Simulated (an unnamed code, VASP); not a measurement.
# RePd2 (Pd-Re-Pd stack, (100) layers) in two plane-wave programs, part 2 of 2

Wanted: the spread between two codes on one cell, functional and k mesh. The cell is taken from a series of runs on this material, whose earlier steps may have relaxed, scaled, displaced or heated it; both programs get it as it stands.

VASP 6.6.1 and the unnamed code.

So far: Set-up; VASP: zone-centre phonons, PBE.

### 3. The unnamed code: zone-centre phonons, PBE

Level of this step: the unnamed code beside VASP: Kohn-Sham DFT, plane waves, PBE (unnamed code).

The unnamed code runs on its PAW soft_1 files.

The same cell, functional, mesh and smearing now go to the unnamed code, which takes its cutoff from its data sets.

input.yaml

```yaml
crystal:
  lattice:
    - [2.7393321626, 0.0, 0.0]
    - [0.0, 2.7393321626, 0.0]
    - [0.0, 0.0, 31.577680479]
  atoms:
    - { symbol: Pd, position: [0.0, 0.0, 0.1761399981] }
    - { symbol: Re, position: [0.5, 0.5, 0.2357494245] }
    - { symbol: Pd, position: [0.0, 0.0, 0.2953588509] }
  periodic: [true, true, false]
kpoints:
  mp_grid: { grid: [9, 9, 1] }
hamiltonian:
  xc: pbe
  pseudopotentials: { kind: paw, paw: { folder: soft_1 } }
scf:
  occupations: { method: methfessel_paxton, width: 0.2 }
output:
  eigenvalues: true
phonons:
  method: dfpt
  qmesh: [3, 3, 1]
  temperatures: { t_max: 1000, t_step: 50 }
  qpath:
    path: [[0.0, 0.0, 0.0], [0.0, 0.5, 0.0], [0.5, 0.5, 0.0], [0.0, 0.0, 0.0]]
    npoints: 10
  electrical_resistivity:
    mesh: [12, 12, 1]
    temperatures: [20.0, 50.0, 77.0, 100.0, 150.0, 200.0, 300.0, 400.0, 600.0, 800.0]
```

Run with:

```
dft run input.yaml --threads 8 --pin off --max-ram 20480MiB --backend cpu --events-out ev --progress --plain --runs-dir out
```

Numbers of over 12 decimals in the logs are rounded to 6 here.

The program printed:

```text
Warning: crystal.symmetry: narrowed to the stabiliser of the run's FFT grids — unitary ops 16 → 8. A phonons.method: dfpt run fills in the rows of the dynamical matrix that it does not solve by its symmetry operations, which is exact only for operations that map its FFT grids onto themselves: filled in by any other, the frequencies could depend on the order in which like atoms are typed, or, by more than the grids' own error, on where the crystal sits among the grids' points. Excluded: 8 operations. The run can therefore solve more perturbations, solve them on more k-points, or both, and cost more. [rest of the remark cut]
Engine: dft, aarch64-unknown-linux-gnu
Pseudopotentials: kind: paw
Pseudopotential: Pd, paw, valence charge 18, recommended cutoff 420 eV (normal), soft_1/Pd.paw
Pseudopotential: Re, paw, valence charge 15, recommended cutoff 420 eV (normal), soft_1/Re.paw
Functional definition: PBE
  parameter kappa = 0.804
  parameter beta = 0.066725
  exchange = pbe_x(kappa = kappa, mu = beta*pi^2/3)
  correlation = pbe_c(beta = beta)
Crystal: 3 atoms, lattice volume = 236.957 Å³
Basis set: ecut = 420 eV, 4733 PW (Γ), exchange–correlation on 40×40×432 points (8 copies of the dense FFT grid, shifted against one another)
Bands: 31, of which v1, the nominal top of the filled ones, is band 26 counted from 1 (25 counted from 0)
Symmetry: 16 space group operations
k-points: 15 of 81 (irreducible under 8 space group operations)
Non-local potential: Pd, projectors of the file, l = 0: 2, l = 1: 2, l = 2: 2, l = 3: 1
Non-local potential: Re, projectors of the file, l = 0: 3, l = 1: 2, l = 2: 2, l = 3: 1
PAW form: soft (Blöchl's): semilocal exchange-correlation on the pseudo side does not see the compensation charge
PAW one-centre angular grid: Pd, 590 points (default); XC on 64 Gauss nodes
PAW one-centre angular grid: Re, 590 points (default); XC on 64 Gauss nodes
Initial density: superposition of atomic densities (neutral atoms: chi_scale 0, normalization atom)
Initial wavefunctions: pseudopotential atomic-orbital guess
Functional: x = pbe(κ = 0.804, μ = 0.219515), c = pbe(β = 0.066725)
SCF iter   1: F=—  HF=-24820.886002 eV  |F-HF|=—  |Δ(HF+E_count)|=         —  Δρ=1.19e-1  dr2=8.19e1  ethr=3.10e-3  ⟨swp⟩=17.3  Hψ=8083  notcnv=0  defer=6
automatic band count: the SCF goes on with 36 bands, as 31 were too few: they end inside the smearing window of the response
preconditioner: auto → LDOS  [metal: Δε(μ)=0.054 eV  Ē_g=7.989 eV  σ=0.200 eV  W_gap=0.22  n_scr=20 (ndim 8)  ℏωp=12.5 eV  f_vac=0.766  D(μ)=6.19/eV (n_scr^D=20)  β→1.0]
SCF iter   2: F=—  HF=-24815.571611 eV  |F-HF|=—  |Δ(HF+E_count)|=    5.31e0  S|Δr|=    0.00e0  Δρ=6.12e-2  dr2=6.64e0  ethr=3.10e-3  ⟨swp⟩=4.5  Hψ=1661  notcnv=0  defer=38
SCF iter   3: F=—  HF=-24813.940241 eV  |F-HF|=—  |Δ(HF+E_count)|=    1.63e0  S|Δr|=    0.00e0  Δρ=2.47e-2  dr2=2.85e0  ethr=3.10e-3  ⟨swp⟩=3.6  Hψ=1502  notcnv=0  defer=42
[...]
° read free of the cell's end (the report's vacuum.weakly_bound_levels)
  °? not known for the slab's own: over its row's bound_up_to_ev there, or no deeper under its free states than its continued_xc_part_ev in size
--- Phonons (Γ-DFPT): 6 representative perturbations + reference (Σ response iterations 34) ---
  ASR residual: 8.446e-5 → 0.000e0 eV/Å²; symmetrization residual: 7.813e-7 eV/Å²
  The last average, over the group as it would stand without the narrowing to the FFT grids, took up to 1.020e-7 eV/Å² of the zone centre's force constants
  ASR residual per site (eV/Å²): 2.25e-5 8.45e-5 2.31e-5
  Γ frequencies (cm⁻¹): 0.00 0.00 0.00 102.66 102.66 138.27 138.27 157.90 195.64
--- Phonons (arbitrary-q DFPT): 3 irreducible q on the 3×3×1 mesh ---
  q = [0.0000, 0.0000, 0.0000] (star 1, of the zone-centre solve; hermiticity 1.12e-7, symmetrization 2.80e-12, taken by the last average 7.30e-9): -0.00 -0.00 0.00 102.66 102.66 138.27 138.27 157.90 195.64
  q = [0.0000, 0.3333, 0.0000] (star 4, 9 solved perturbations on 45 of 81 k-point pairs; hermiticity 8.60e-8, symmetrization 1.29e-10, taken by the last average 7.78e-9): 65.46 76.03 87.92 99.96 120.49 151.69 177.39 185.65 192.65
  q = [0.3333, 0.3333, 0.0000] (star 4, 6 solved perturbations in 378 linear systems a pass and spin channel, the states on 81 of 81 k-point pairs; hermiticity 1.31e-8, symmetrization 8.53e-11, taken by the last average 7.50e-9): 96.34 101.07 107.09 146.69 162.02 181.58 184.87 189.89 194.53
  sum rule: each row above includes the acoustic sum rule's correction from the zone centre's row sums; it moved no ω² by more than (0.35 cm⁻¹)²
  mesh force constants: q→R imaginary residual 0.00e0; ASR residual 8.446e-5 → 0.000e0 eV/Å²; symmetrization residual 7.105e-15 eV/Å²
  interpolated dispersion: 31 rows × 9 modes
  density of states and harmonic sums: on the 24×24×1 q-mesh, interpolated from the force constants of a 3×3×1 supercell (no non-analytic term)
  largest difference from the sums on the solved wave vectors: F 8.31e-2 eV, S 1.11e-4 and C_V 2.83e-5 eV/K
  zero-point energy: 0.075974 eV/cell   skipped modes (ω ≤ 0): 3   left out of the sums: 5.79e-4 of the cell's modes: C_V's classical limit lies that fraction below 3 k_B per atom; for a crystal, a wire or a layer, F and S can be off by more, and a phonons.interpolated_qmesh denser along its periods is the remedy for the sampling
[...]
tensors lie in the sheet's plane, the Hall coefficient along its normal; that, the resistivity and the plasma energy are of the whole cell, vacuum included; the cell is 31.578 Å high
  at the Fermi level of each mesh (of a tensor half of its trace):
           mesh   spin    states/(eV spin)  plasma energy (eV)         λ      λ_tr    ħω_log (meV)
        12×12×1                     1.5144              2.7502    0.4368    0.5023          12.607
          6×6×1                     2.1778              3.0983    0.6395    0.9491          12.611
          3×3×1                     1.9362              4.9663    0.5217    0.7768          13.220
  resistivity on the deck's mesh, µΩ·cm:
     T (K)       trace/2  mesh converged            xx            yy            zz    lowest order   relaxation time
     20.00     1.9996e-1              no     1.9996e-1     1.9996e-1      0.0000e0       4.1000e-1         2.0507e-1
     50.00      4.9952e0              no      4.9952e0      4.9952e0      0.0000e0        6.6031e0          4.9842e0
     77.00      1.2094e1              no      1.2094e1      1.2094e1      0.0000e0        1.4603e1          1.2163e1
    100.00      1.8367e1              no      1.8367e1      1.8367e1      0.0000e0        2.1573e1          1.8501e1
    150.00      3.1509e1              no      3.1509e1      3.1509e1      0.0000e0        3.6413e1          3.1764e1
    200.00      4.4131e1              no      4.4131e1      4.4131e1      0.0000e0        5.0990e1          4.4500e1
    300.00      6.9079e1              no      6.9079e1      6.9079e1      0.0000e0        8.0344e1          6.9660e1
    400.00      9.4401e1             yes      9.4401e1      9.4401e1      0.0000e0        1.1056e2          9.5133e1
    600.00      1.4631e2              no      1.4631e2      1.4631e2      0.0000e0        1.7366e2          1.4700e2
    800.00      1.9857e2              no      1.9857e2      1.9857e2      0.0000e0        2.3933e2          1.9853e2
  sheet resistance at 20 K: 0.6332 Ω
  mean free path at 20 K (of a tensor half of its trace): 2302 nm by what each carries, 1484 by the Fermi surface alone
  sheet resistance at 50 K: 15.82 Ω
  mean free path at 50 K (of a tensor half of its trace): 79.3 nm by what each carries, 59.4 by the Fermi surface alone
  Hall coefficient in a weak field at 50 K (along the normal): -7.574e-10 m³/C (as a tensor it moves by 41.3 % between the two finest meshes); by each state's relaxation time: -7.182e-10 m³/C; by a constant relaxation time: (none: it, or that of a finer mesh, parts from a neighbouring mesh's by over half of the finer one's)
  sheet resistance at 77 K: 38.30 Ω
  mean free path at 77 K (of a tensor half of its trace): 31.1 nm by what each carries, 24.5 by the Fermi surface alone
  Hall coefficient in a weak field at 77 K (along the normal): -6.202e-10 m³/C (as a tensor it moves by 40.9 % between the two finest meshes); by each state's relaxation time: -5.465e-10 m³/C; by a constant relaxation time: (none: it, or that of a finer mesh, parts from a neighbouring mesh's by over half of the finer one's)
  sheet resistance at 100 K: 58.16 Ω
  mean free path at 100 K (of a tensor half of its trace): 20.1 nm by what each carries, 16.2 by the Fermi surface alone
  Hall coefficient in a weak field at 100 K (along the normal): -5.622e-10 m³/C (as a tensor it moves by 39.9 % between the two finest meshes); by each state's relaxation time: -4.841e-10 m³/C; by a constant relaxation time: (none: it, or that of a finer mesh, parts from a neighbouring mesh's by over half of the finer one's)
  sheet resistance at 150 K: 99.78 Ω
  mean free path at 150 K (of a tensor half of its trace): 11.5 nm by what each carries, 9.42 by the Fermi surface alone
  Hall coefficient in a weak field at 150 K (along the normal): -5.155e-10 m³/C (as a tensor it moves by 35.1 % between the two finest meshes); by each state's relaxation time: -4.378e-10 m³/C; by a constant relaxation time: (none: it, or that of a finer mesh, parts from a neighbouring mesh's by over half of the finer one's)
  sheet resistance at 200 K: 139.8 Ω
  mean free path at 200 K (of a tensor half of its trace): 8.21 nm by what each carries, 6.73 by the Fermi surface alone
  Hall coefficient in a weak field at 200 K (along the normal): -5.070e-10 m³/C (as a tensor it moves by 30.0 % between the two finest meshes); by each state's relaxation time: -4.289e-10 m³/C; by a constant relaxation time: (none: it, or that of a finer mesh, parts from a neighbouring mesh's by over half of the finer one's)
  sheet resistance at 300 K: 218.8 Ω
  mean free path at 300 K (of a tensor half of its trace): 5.23 nm by what each carries, 4.30 by the Fermi surface alone
  Hall coefficient in a weak field at 300 K (along the normal): -5.090e-10 m³/C (as a tensor it moves by 24.5 % between the two finest meshes); by each state's relaxation time: -4.283e-10 m³/C; by a constant relaxation time: (none: it, or that of a finer mesh, parts from a neighbouring mesh's by over half of the finer one's)
  sheet resistance at 400 K: 298.9 Ω
  mean free path at 400 K (of a tensor half of its trace): 3.83 nm by what each carries, 3.14 by the Fermi surface alone
  Hall coefficient in a weak field at 400 K (along the normal): -5.078e-10 m³/C (as a tensor it moves by 22.9 % between the two finest meshes); by each state's relaxation time: -4.248e-10 m³/C; by a constant relaxation time: (none: it, or that of a finer mesh, parts from a neighbouring mesh's by over half of the finer one's)
  sheet resistance at 600 K: 463.3 Ω
  mean free path at 600 K (of a tensor half of its trace): 2.50 nm by what each carries, 2.03 by the Fermi surface alone
  sheet resistance at 800 K: 628.8 Ω
  mean free path at 800 K (of a tensor half of its trace): 1.88 nm by what each carries, 1.49 by the Fermi surface alone
  the resistivity times a path that all electrons share, by the Fermi surface of the deck's mesh alone (half of the trace): 2.968e-15 Ω·m²
  not converged in the mesh (λ; λ_tr; the resistivity at 20 K by 10.73 %; the resistivity at 50 K by 11.00 %; the resistivity at 77 K by 13.84 %; the resistivity at 100 K by 13.58 %; the resistivity at 150 K by 10.88 %; the resistivity at 200 K by 8.02 %; the resistivity at 300 K by 3.48 %; the resistivity at 600 K by 3.96 %; the resistivity at 800 K by 6.05 %): between neighbouring meshes, the two finest first, λ mo [...]
  vibrations of 9 cells: unjudged by the run; compare a larger repeat
  the changes of the potential over all sites missed a rigid shift's by 0.50 % (the site terms' by 0.00 %)
```

Wall time 2.2 min (8 threads of Arm Neoverse V2, shared host); peak memory 3.1 GiB.

### 4. Differences

Known differences besides the potentials themselves: the unnamed code cuts the interaction across the vacuum, VASP repeats the sheet without a dipole correction; VASP's run holds the zone centre alone; the data sets hold 51 valence electrons in the unnamed code (on its PAW soft_1 files) and 27 in VASP; the cutoff is 420 eV in the unnamed code and 600 eV in VASP. Total energies have different zeros and are not compared.

Compared:

```tsv
quantity	unnamed code	VASP	difference
optical mode 1 to 2 (cm⁻¹)	102.7	102.9	-0.28 %
optical mode 3 to 4 (cm⁻¹)	138.3	137.0	+0.89 %
optical mode 5 (cm⁻¹)	157.9	157.5	+0.27 %
optical mode 6 (cm⁻¹)	195.6	194.4	+0.61 %
```

Modes are paired by rising frequency, not by their patterns, so a pair may set unlike modes beside each other; they are those without the splitting of longitudinal modes. Where the cell holds vacuum, a pressure given here is an average over it and none of the material.

### 5. Outcome

| Quantity | Value |
| --- | --- |
| r.m.s. difference of the optical zone-centre modes, each program's sorted by frequency (zone-centre phonons, PBE) | 0.89 cm⁻¹ |
| difference in optical mode 3 to 4 (zone-centre phonons, PBE) | +0.9 % |

In words: The r.m.s. difference of the optical zone-centre modes, each program's sorted by frequency is 0.89 cm⁻¹ (zone-centre phonons, PBE). The data sets hold unlike numbers of valence electrons (51 in the unnamed code and 27 in VASP), so part of the differences may come from the potentials. Among the rows given in per cent, the largest difference of the zone-centre phonons, PBE pair is in optical mode 3 to 4, +0.9 %. How closely two codes agree says nothing of how well the functional describes the real material.

[Lines on the potential files, build, host, timing and source positions are cut from VASP's logs without a mark.]

[Logs are printed without paths, hosts, clocks, repeated set-up lines and the standing remarks that a program may print on its own settings, such as how far it seeks lower states.]

[Hosts, paths, dates, database ids (printed as entryN), source tags and the programs' standing remarks are cut or masked in the printed files.]

[VASP runs that did not converge can be left out without a line of their own.]
